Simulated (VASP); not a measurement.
All values below come from PBE GGA, VASP's PBE PAW potentials (set 64) (plane waves; VASP 6.6.1).

VASP ran on this input.

**INCAR**
```
# general
SYSTEM =V16
PREC   =Normal
ENCUT  =400   # plane-wave cut-off (eV)
LREAL  =.False.   # projection in real space or not
LASPH  =.True.   # aspherical one-centre terms

# electronic loop
EDIFF  =1E-5   # SCF stop (eV)
NELM   =100   # most electronic steps
NELMIN =4
ALGO   =Normal
LMAXMIX=4

# smearing
ISMEAR =1   # Methfessel-Paxton
SIGMA  =0.1   # width (eV)

# functional
GGA    =PE   # PBE

# ions
IBRION =2
NSW    =50
ISIF   =2   # forces and stress, cell fixed
EDIFFG =-0.03

# output
LWAVE  =.True.
LCHARG =.False.

# other
LDIPOL =.True.
IDIPOL =3
DIPOL  =0.5 0.5 0.5
```

KPOINTS:
```
kpoints
0
G
 5 6 1
0 0 0
```

POSCAR:
```
V16
1
    5.9561676736     0.0000000000     0.0000000000
    2.9780838368     4.2116464595     0.0000000000
    0.0000000000     0.0000000000    20.0775935190
V
16
Direct
 -0.2500000000   0.5000000000   0.3426740000
  0.2500000000   0.5000000000   0.3426740000
 -0.2500000000   1.0000000000   0.3426740000
  0.2500000000   1.0000000000   0.3426740000
  0.0000000000   0.0000000000   0.4475580000
  0.5000000000   0.0000000000   0.4475580000
  0.0000000000   0.5000000000   0.4475580000
  0.5000000000   0.5000000000   0.4475580000
 -0.2500000000   0.5000000000   0.5524420000
  0.2500000000   0.5000000000   0.5524420000
 -0.2500000000   1.0000000000   0.5524420000
  0.2500000000   1.0000000000   0.5524420000
  0.0000000000   0.0000000000   0.6573260000
  0.5000000000   0.0000000000   0.6573260000
  0.0000000000   0.5000000000   0.6573260000
  0.5000000000   0.5000000000   0.6573260000
```

POTCAR, in this order: V (PBE.64 set). Program: vasp_std.

Q: Predict the energy per atom (σ→0), band gap (on the k-mesh).

A: 
- energy per atom (σ→0) = -8.478 eV/atom
- band gap (on the k-mesh) = none (metal, semimetal or under 0.01 eV)

**OSZICAR**
```
...
DAV:   1    -0.135657531240E+03   -0.62397E-02   -0.12534E+00  1569   0.414E+00    0.576E-01
DAV:   2    -0.135791600397E+03   -0.13407E+00   -0.90169E-01  2635   0.821E+00    0.314E+00
DAV:   3    -0.135650008196E+03    0.14159E+00   -0.63520E-01  2794   0.707E+00    0.248E-01
DAV:   4    -0.135652360605E+03   -0.23524E-02   -0.26034E-02  2314   0.128E+00    0.153E-01
DAV:   5    -0.135652279984E+03    0.80620E-04   -0.14358E-03  2516   0.188E-01    0.738E-02
DAV:   6    -0.135652238564E+03    0.41420E-04   -0.35049E-04  2637   0.168E-01    0.172E-02
DAV:   7    -0.135652245989E+03   -0.74252E-05   -0.36899E-05  1561   0.476E-02
   6 F= -.13565225E+03 E0= -.13565367E+03  d E =-.752659E-01
```

The cell is a thin slab with vacuum, built from V (bcc): (110) face. The run is not spin-polarised, so no magnetic state was tried.
